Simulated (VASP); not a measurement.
```
CELL_PARAMETERS angstrom
      4.07587    -2.29304     0.00000
      4.07587     2.29304     0.00000
      2.86030     0.00000     3.62835
ATOMIC_POSITIONS crystal
  Bi 0.23400 0.23400 0.23400
  Bi 0.77178 0.77178 0.76600
```

Level of theory: PW91 GGA, VASP's PBE PAW potentials (set 64) (plane waves; VASP). Settings: 400 eV cut-off, 9×9×9 Γ-centred mesh, first-order Methfessel-Paxton smearing of 0.10 eV, potentials Bi_d.

Task: Give the force on each atom (eV/Å).

Result: 
```csv
atom,Fx,Fy,Fz
Bi1,0.674,0.000,0.023
Bi2,-0.674,0.000,-0.023
```

Task: Give the stress tensor in GPa (positive for a compressed cell).

Result: 
```
 5.48   0.00  -1.41
 0.00   3.21   0.00
-1.41   0.00   5.15
```
The pressure is its mean diagonal, 4.62 GPa.

The compound is Bi in the a7 structure. The cell was not relaxed at this level. The run is one of a series of settings (GGA = 91 against the base run), some of them coarse on purpose.
